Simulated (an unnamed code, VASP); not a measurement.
# PtS2 (1T-PtS2 4 layers, AA): VASP beside the unnamed code, part 2 of 2

Wanted: the spread between two codes on one cell, functional and k mesh. The cell is taken from a series of runs on this material, whose earlier steps may have relaxed, scaled, displaced or heated it; both programs get it as it stands.

VASP 6.6.1 and the unnamed code.

So far: The structure; VASP: single point, PBE with D3(BJ).

## 3. The unnamed code: single point, PBE with D3(BJ)

Level of this step: the unnamed code beside VASP: Kohn-Sham DFT, plane waves, PBE with D3(BJ) (unnamed code).

The unnamed code runs on its PAW soft_1 files.

The same cell, functional, mesh and smearing now go to the unnamed code, which takes its cutoff from its data sets.

Contents of input.yaml:

```yaml
crystal:
  lattice:
    - [3.5718714891, 0.0, 0.0]
    - [-1.7859357445, 3.0933314486, 0.0]
    - [0.0, 0.0, 34.5657714774]
  atoms:
    - { symbol: S, position: [0.6666666667, 0.3333333333, 0.2603731847] }
    - { symbol: Pt, position: [0.0, 0.0, 0.2961123792] }
    - { symbol: S, position: [0.3333333333, 0.6666666667, 0.3309149464] }
    - { symbol: S, position: [0.6666666667, 0.3333333333, 0.3970935161] }
    - { symbol: Pt, position: [0.0, 0.0, 0.4321897128] }
    - { symbol: S, position: [0.3333333333, 0.6666666667, 0.4672585223] }
    - { symbol: S, position: [0.6666666667, 0.3333333333, 0.5327414777] }
    - { symbol: Pt, position: [0.0, 0.0, 0.5678102872] }
    - { symbol: S, position: [0.3333333333, 0.6666666667, 0.6029064839] }
    - { symbol: S, position: [0.6666666667, 0.3333333333, 0.6690850536] }
    - { symbol: Pt, position: [0.0, 0.0, 0.7038876208] }
    - { symbol: S, position: [0.3333333333, 0.6666666667, 0.7396268153] }
kpoints:
  mp_grid: { grid: [18, 18, 1] }
  band_path:
    path: [[0, 0, 0], [0.5, 0, 0], [0.33333333, 0.33333333, 0], [0, 0, 0]]
    npoints: 16
hamiltonian:
  xc: pbe
  dispersion: d3bj
  pseudopotentials: { kind: paw, paw: { folder: soft_1 } }
scf:
  occupations: { method: fermi_dirac, width: 0.02585 }
  convergence: { dr2_threshold: 1.0e-10 }
efield:
  axis: 3
  dipole_correction: true
  ramp_position: 0.97
  ramp_width: 0.06
  amplitude: 0
output:
  dos: { projected: true, e_range: [-6, 5] }
  write_potential: true
  write_density: true
  volumetric_format: npy
  elf: true
```

On the command line:

```
dft run input.yaml --threads 4 --pin off --max-ram 8192MiB --backend cpu --events-out ev --progress --plain --runs-dir out
```

Numbers of over 12 decimals in the logs are rounded to 6 here.

What it wrote:

```text
Engine: dft, aarch64-unknown-linux-gnu
Pseudopotentials: kind: paw
Pseudopotential: S, paw, valence charge 6, recommended cutoff 420 eV (normal), soft_1/S.paw
Pseudopotential: Pt, paw, valence charge 18, recommended cutoff 420 eV (normal), soft_1/Pt.paw
Functional definition: PBE
  parameter kappa = 0.804
  parameter beta = 0.066725
  exchange = pbe_x(kappa = kappa, mu = beta*pi^2/3)
  correlation = pbe_c(beta = beta)
Crystal: 12 atoms, lattice volume = 381.917 Å³
Basis set: ecut = 420 eV, 7357 PW (Γ)
Bands: 72, of which v1, the nominal top of the filled ones, is band 60 counted from 1 (59 counted from 0)
Symmetry: 6 space group operations
k-points: 37 of 324 (time reversal used)
Non-local potential: S, projectors of the file, l = 0: 2, l = 1: 2, l = 2: 1
Non-local potential: Pt, projectors of the file, l = 0: 3, l = 1: 2, l = 2: 2, l = 3: 1
PAW form: soft (Blöchl's): semilocal exchange-correlation on the pseudo side does not see the compensation charge
PAW one-centre angular grid: S, 110 points (default); XC on 64 Gauss nodes
PAW one-centre angular grid: Pt, 590 points (default); XC on 64 Gauss nodes
Initial density: superposition of atomic densities (neutral atoms: chi_scale 0, normalization atom)
Initial wavefunctions: pseudopotential atomic-orbital guess
Functional: x = pbe(κ = 0.804, μ = 0.219515), c = pbe(β = 0.066725)
SCF iter   1: F=—  HF=-57329.321302 eV  |F-HF|=—  |Δ(HF+E_count)|=         —  Δρ=7.69e-2  dr2=2.78e1  ethr=3.10e-3  p=0.000 e·Å  D=7.51e-14 V/Å  ΔV_dip=-0.00 eV  dr2_dipole=2.97e-7  V_vac-E_F(+/−)=4.59/4.59 eV  ⟨swp⟩=11.1  Hψ=13643  notcnv=0
efield: sawtooth ramp at fractional position 0.9700 (set: `efield.ramp_position`, or a place that a band, a saddle search or an elastic batch's reference lends), width 0.0600; the density the first Hamiltonian is built on has a dipole p = 0.000 e·Å; the dipole correction subtracts the counter field D = 7.51e-14 V/Å, which shifts the + side's vacuum level by -0.00 eV against the − side's; the planar-averaged density in the ramp window peaks in size at 3.7e-6 e/Å³
preconditioner: auto → Resta (q_TF=auto, 2.250 Å⁻¹)  ε∞=5.3  [insulator: Δε(μ)=1.053 eV  Ē_g=8.641 eV  σ=0.026 eV  W_gap=1.00  n_scr=90 (ndim 8)  ℏωp=17.8 eV  f_vac=0.435  D(μ)=0.00/eV (n_scr^D=0)  ε∞_Penn≈5.3  vacuum switching on, ρ_ref=5.4e-3 e/Å³]
SCF iter   2: F=—  HF=-57324.760985 eV  |F-HF|=—  |Δ(HF+E_count)|=    4.56e0  Δρ=2.71e-2  dr2=3.30e0  ethr=3.10e-3  p=0.000 e·Å  D=5.15e-5 V/Å  ΔV_dip=-0.00 eV  dr2_dipole=1.90e-6  V_vac-E_F(+/−)=5.43/5.43 eV  ⟨swp⟩=4.4  Hψ=6947  notcnv=0  defer=148
preconditioner: auto → LDOS  [insulator: Δε(μ)=0.084 eV  Ē_g=8.696 eV  σ=0.026 eV  W_gap=0.66  n_scr=90 (ndim 8)  ℏωp=17.8 eV  f_vac=0.437  D(μ)=0.45/eV (n_scr^D=4)  ε∞_Penn≈5.2  β→1.0]
SCF iter   3: F=—  HF=-57324.220766 eV  |F-HF|=—  |Δ(HF+E_count)|=   5.40e-1  Δρ=7.96e-3  dr2=1.77e-1  ethr=2.75e-3  p=-0.000 e·Å  D=-4.09e-5 V/Å  ΔV_dip=0.00 eV  dr2_dipole=8.72e-7  V_vac-E_F(+/−)=4.95/4.95 eV  ⟨swp⟩=3.3  Hψ=4929  notcnv=0  defer=148
SCF iter   4: F=—  HF=-57324.245085 eV  |F-HF|=—  |Δ(HF+E_count)|=   2.43e-2  Δρ=3.68e-3  dr2=4.16e-1  ethr=1.48e-4  p=0.000 e·Å  D=1.15e-4 V/Å  ΔV_dip=-0.00 eV  dr2_dipole=5.45e-6  V_vac-E_F(+/−)=5.46/5.46 eV  ⟨swp⟩=4.2  Hψ=5186  notcnv=0  defer=148
SCF iter   5: F=—  HF=-57324.207204 eV  |F-HF|=—  |Δ(HF+E_count)|=   3.79e-2  Δρ=1.23e-3  dr2=3.07e-2  ethr=1.48e-4  p=-0.000 e·Å  D=-1.92e-5 V/Å  ΔV_dip=0.00 eV  dr2_dipole=1.47e-8  V_vac-E_F(+/−)=5.10/5.10 eV  ⟨swp⟩=3.0  Hψ=3998  notcnv=0  defer=148
SCF iter   6: F=—  HF=-57324.203194 eV  |F-HF|=—  |Δ(HF+E_count)|=   4.01e-3  Δρ=2.83e-4  dr2=1.16e-3  ethr=2.56e-5  p=-0.000 e·Å  D=-1.06e-5 V/Å  ΔV_dip=0.00 eV  dr2_dipole=4.09e-8  V_vac-E_F(+/−)=5.10/5.10 eV  ⟨swp⟩=2.3  Hψ=3974  notcnv=0  defer=148
SCF iter   7: F=—  HF=-57324.203149 eV  |F-HF|=—  |Δ(HF+E_count)|=   4.48e-5  Δρ=1.21e-4  dr2=1.49e-4  ethr=9.65e-7  p=-0.000 e·Å  D=-2.85e-6 V/Å  ΔV_dip=0.00 eV  dr2_dipole=2.70e-9  V_vac-E_F(+/−)=5.10/5.10 eV  ⟨swp⟩=2.4  Hψ=4304  notcnv=0  defer=148
SCF iter   8: F=—  HF=-57324.203150 eV  |F-HF|=—  |Δ(HF+E_count)|=   9.30e-7  Δρ=4.09e-5  dr2=5.82e-6  ethr=1.24e-7  p=-0.000 e·Å  D=-1.39e-6 V/Å  ΔV_dip=0.00 eV  dr2_dipole=1.25e-10  V_vac-E_F(+/−)=5.10/5.10 eV  ⟨swp⟩=2.0  Hψ=3656  notcnv=0  defer=148
SCF iter   9: F=—  HF=-57324.203348 eV  |F-HF|=—  |Δ(HF+E_count)|=   1.98e-4  Δρ=1.30e-5  dr2=9.98e-7  ethr=4.85e-9  p=-0.000 e·Å  D=-8.78e-7 V/Å  ΔV_dip=0.00 eV  dr2_dipole=5.83e-10  V_vac-E_F(+/−)=5.10/5.10 eV  ⟨swp⟩=2.2  Hψ=4425  notcnv=0  defer=148
SCF iter  10: F=—  HF=-57324.203348 eV  |F-HF|=—  |Δ(HF+E_count)|=   4.48e-8  Δρ=4.17e-6  dr2=7.03e-8  ethr=8.32e-10  p=-0.000 e·Å  D=-1.53e-6 V/Å  ΔV_dip=0.00 eV  dr2_dipole=3.79e-10  V_vac-E_F(+/−)=5.10/5.10 eV  ⟨swp⟩=2.0  Hψ=3874  notcnv=0  defer=148
SCF iter  11: F=—  HF=-57324.203348 eV  |F-HF|=—  |Δ(HF+E_count)|=   3.44e-8  Δρ=1.75e-6  dr2=2.84e-8  ethr=5.86e-11  p=0.000 e·Å  D=2.11e-6 V/Å  ΔV_dip=-0.00 eV  dr2_dipole=7.02e-10  V_vac-E_F(+/−)=5.10/5.10 eV  ⟨swp⟩=2.4  Hψ=4787  notcnv=0  defer=148
SCF iter  12: F=—  HF=-57324.203348 eV  |F-HF|=—  |Δ(HF+E_count)|=   4.29e-9  Δρ=1.09e-6  dr2=2.64e-8  ethr=2.37e-11  p=-0.000 e·Å  D=-3.60e-6 V/Å  ΔV_dip=0.00 eV  dr2_dipole=2.68e-9  V_vac-E_F(+/−)=5.10/5.10 eV  ⟨swp⟩=2.0  Hψ=3590  notcnv=0  defer=148
SCF iter  13: F=—  HF=-57324.203348 eV  |F-HF|=—  |Δ(HF+E_count)|=   1.75e-9  Δρ=4.38e-7  dr2=2.05e-9  ethr=2.20e-11  p=-0.000 e·Å  D=-6.85e-7 V/Å  ΔV_dip=0.00 eV  dr2_dipole=1.05e-10  V_vac-E_F(+/−)=5.10/5.10 eV  ⟨swp⟩=1.6  Hψ=2663  notcnv=0  defer=148
SCF iter  14: F=—  HF=-57324.203348 eV  |F-HF|=—  |Δ(HF+E_count)|=  3.27e-10  Δρ=1.77e-7  dr2=2.92e-10  ethr=1.71e-12  p=-0.000 e·Å  D=-2.48e-7 V/Å  ΔV_dip=0.00 eV  dr2_dipole=2.97e-11  V_vac-E_F(+/−)=5.10/5.10 eV  ⟨swp⟩=2.0  Hψ=3735  notcnv=0  defer=148
SCF iter  15: F=-57324.203348 eV  HF=-57324.203348 eV  |F-HF|=5.09e-11  |Δ(HF+E_count)|=  4.37e-11  Δρ=6.34e-8  dr2=2.83e-11  ethr=1.00e-12  p=-0.000 e·Å  D=-1.33e-9 V/Å  ΔV_dip=0.00 eV  dr2_dipole=2.41e-15  V_vac-E_F(+/−)=5.10/5.10 eV  ⟨swp⟩=14.9  Hψ=8640  notcnv=0
SCF 1 converged in 15 iterations: F = -57324.203348 eV  dr2 = 2.83e-11
  greatest PAW one-centre occupation: 1.000 electrons in one spin orbital (limit 2), on the Pt atom at site 4 (counted from 0), in its partial waves of l = 0
NSCF: frozen V_eff on 49 k-points
efield: sawtooth ramp at fractional position 0.9700 (kept from the solve that this one continues, or follows in the run), width 0.0600; the density the first Hamiltonian is built on has a dipole p = -0.000 e·Å; the dipole correction subtracts the counter field D = -1.33e-9 V/Å, which shifts the + side's vacuum level by +0.00 eV against the − side's; the planar-averaged density in the ramp window peaks in size at 3.7e-6 e/Å³
WARN: The output density's exchange-correlation potential varies sharply where the density is thin. Do not read a vacuum level from v_tot or v_xc, or from such a field of the output density. On a cell that repeats whose density bears no net charge and no dipole along the vacuum's axis use v_es (v_loc + v_h of the components); under efield.dipole_correction with no amplitude use v_es + v_field, which holds any externa [...]
SCF converged after 15 iterations
Free energy (F): -57324.203348 eV
Harris-Foulkes:  -57324.203348 eV  (|F-HF|=5.09e-11)
Internal energy: -57324.203340 eV  (E = F + TS)
E sigma→0 (E₀):  -57324.203344 eV
Entropy (-TS):   -0.000008 eV (-0.001 meV/atom)
Fermi energy:    4.392058 eV
Dipole field:    D = 0.000000 V/Å  (p = 0.000000 e·Å, saw-weighted, corrected)
Work function:   Φ+ = 5.0998 eV   Φ− = 5.0998 eV
Levels:          The Fermi level and band energies are counted from a zero that moves with the ramp; work functions are not
--- Per-component energies (eV) ---
  E_band       = -2106.976929
  E_kinetic    = 3225.467661
  E_local      = -158526.119936  (includes V_loc(G=0)·N_el)
  E_nonlocal   = 1088.105868
  E_hartree    = 77598.886720
  E_xc         = -1639.513576
  E_vxc        = -1746.227503  (∫ρ·V_xc dr)
  E_paw        = -42801.809564  (= ΣΔE_a)
  E_vpaw       = -1345.981795  (= ΣTr[D̂ρ^β])
  E_aug_tail   = 0.004444  (compensation charges beyond the density's cutoff)
  E_efield     = 0.000000  (sawtooth field / dipole correction)
  E_vefield    = 0.000000  (∫n·V_field dr)
  E_ewald      = 63735.605574
  E_disp       = -4.830530  (pairwise vdW)
  E_smearing   = -0.000008  (= −TS)
  E_closure    = -0.000000  (closes the sum)
  Σ components = -57324.203348   (vs F -57324.203348, Δ=0.00e0)
--- Band table (eV; the first three rows and the last of 37) ---
  k-point 0: bands = [... 56 lower, 2.8433, 3.1127, 3.6391, 4.1981, 5.7500, 5.7500, 6.0594, 6.0594, ... 8 higher]
  k-point 1: bands = [... 56 lower, 2.8754, 3.4162, 3.7978, 4.1842, 5.6090, 5.6793, 5.8678, 6.0030, ... 8 higher]
  k-point 2: bands = [... 56 lower, 2.9218, 3.7863, 3.8775, 4.0966, 5.3988, 5.5158, 5.5661, 5.7303, ... 8 higher]
  k-point 36: bands = [... 56 lower, 2.3518, 2.3518, 2.5282, 2.5282, 4.7258, 4.7258, 5.1518, 5.1518, ... 8 higher]
```

Run time: 58 s. Hardware: 4 threads of Arm Neoverse V2, shared host; peak memory 1.7 GiB.

Reading the cycles: dr2 is the Hartree energy of the density residual (eV), the measure of convergence; HF is the Harris–Foulkes estimate of the energy, which meets the free energy F at convergence.

## 4. Comparison

Known differences besides the potentials themselves: the data sets hold 120 valence electrons in the unnamed code (on its PAW soft_1 files) and 88 in VASP; the cutoff is 420 eV in the unnamed code and 400 eV in VASP. Total energies have different zeros and are not compared.

Compared:

```
              quantity  unnamed  VASP  difference
gap on the k mesh (eV)   0.409  0.418      -0.009
```

A gap on the mesh is an upper bound, since the band edges may lie between its points; neither run holds spin-orbit coupling, which can move the band edges of a compound of Pt. Where the cell holds vacuum, a pressure given here is an average over it and none of the material.

## 5. Summary of results

| Item | Value |
| --- | --- |
| difference in gap on the k mesh (single point, PBE with D3(BJ)) | -0.0086 eV |

What this shows: The difference in gap on the k mesh is -0.0086 eV (single point, PBE with D3(BJ)), within the 0.08 eV picked in this series as the mark of a large difference. The data sets hold unlike numbers of valence electrons (120 in the unnamed code and 88 in VASP), so part of the differences may come from the potentials. How closely two codes agree says nothing of how well the functional describes the real material.

[Lines on the potential files, build, host, timing and source positions are cut from VASP's logs without a mark.]

[Logs are printed without paths, hosts, clocks, repeated set-up lines and the standing remarks that a program may print on its own settings, such as how far it seeks lower states.]

[Hosts, paths, dates, database ids (printed as entryN), source tags and the programs' standing remarks are cut or masked in the printed files.]

[VASP runs that did not converge can be left out without a line of their own.]
